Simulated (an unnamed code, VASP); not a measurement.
## One calculation of SiSnH8 (a cell with a defect), two programs

```xyz
10
Lattice="0.0251 4.4513 -0.0370 4.3202 -2.2011 0.0355 -0.1663 2.2870 -7.5191" Properties=species:S:1:pos:R:3 pbc="T T T"
Sn    3.1363    4.2026   -5.7488
Si    1.1259    0.4995   -1.7290
H     1.9750    5.1866   -6.0792
H     0.2055    2.7977   -5.1875
H     2.3305   -0.7068   -1.5026
H     4.1226    1.8089   -2.2492
H     2.6724    3.2579   -4.3265
H     3.7082    3.2451   -6.9932
H     1.4427    1.2446   -3.1339
H     0.7808    1.3224   -0.4897
```

The cell was built by a generator and needn't be a form met in nature.

Alike in both runs: task single point; functional RPBE; k mesh 5 × 4 × 3; no spin polarisation.

|  | VASP | unnamed code |
| --- | --- | --- |
| version | VASP 6.6.1 | unnamed code |
| potentials or method | VASP PAW PBE potentials, release 64 (Sn_d, Si, H) | PAW plane waves |
| plane-wave cutoff (eV) | 520 | 420 |
| occupations | fermi-dirac, width 0.1 eV | fermi-dirac |
| valence electrons in the cell | 26 | 26 |

```csv
,VASP,unnamed code,unnamed code less VASP
gap on the k mesh at the Fermi level (eV),4.66,4.67,+0.006
pressure (GPa),-1.4,-1.1,+0.22
largest component of the traceless stress (GPa),2.03,2.10,+0.069
rms of the force components (eV/Å),1.242,1.250,+0.0087
```

Atom by atom the forces differ by 0.019 eV/Å (rms over components).

Caveats: the PAW data sets were made with another functional, which shifts forces and pressure a little (VASP); spin-orbit coupling is left out, which moves the levels of the heavy elements. As with any semilocal functional, this RPBE gap is likely too small.
